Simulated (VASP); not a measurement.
Input:

```
MgH2
1.0
    3.00917     0.00000     0.00000
    0.00000     6.37801     0.00000
    0.00000     0.00000    30.91164
H Mg
20 10
Cartesian
  3.00917   3.18901   7.78379
  3.00917   6.37801  11.09675
  1.50459   5.18355   8.98134
  1.50459   1.19447   8.98134
  3.00917   3.18901  10.29915
  0.00000   3.18901  14.19823
  1.50459   1.92618  12.29634
  1.50459   4.45183  12.29634
  0.00000   6.37801  13.55090
  3.00917   6.37801  17.36074
  1.50459   5.13475  15.45582
  1.50459   1.24327  15.45582
  0.00000   3.18901  16.71340
  3.00917   3.18901  20.61249
  1.50459   1.92618  18.61530
  1.50459   4.45183  18.61530
  3.00917   6.37801  19.81489
  1.50459   5.18355  21.93029
  1.50459   1.19447  21.93029
  3.00917   3.18901  23.12784
  3.00917   6.37801   9.23896
  1.50459   3.18901   8.88746
  3.00917   3.18901  12.22437
  1.50459   6.37801  12.35746
  3.00917   6.37801  15.45582
  1.50459   3.18901  15.45582
  0.00000   3.18901  18.68727
  1.50459   6.37801  18.55418
  3.00917   6.37801  21.67268
  1.50459   3.18901  22.02418
```

Calculation: PBE GGA, VASP's PBE PAW potentials (set 64) (plane waves; VASP). Settings: PREC = Normal, LREAL = Auto, 400 eV cut-off, 7×3×1 Γ-centred mesh, Gaussian smearing of 0.050 eV, potentials H Mg.

Q: Predict the energy per atom (σ→0).

A: 
```json
{
  "energy per atom (σ→0)": "-2.901 eV/atom"
}
```

Only differences to runs with the same potentials and settings are physical.

The cell is a thin slab with vacuum, built from MgH2 (rutile): (110) face.
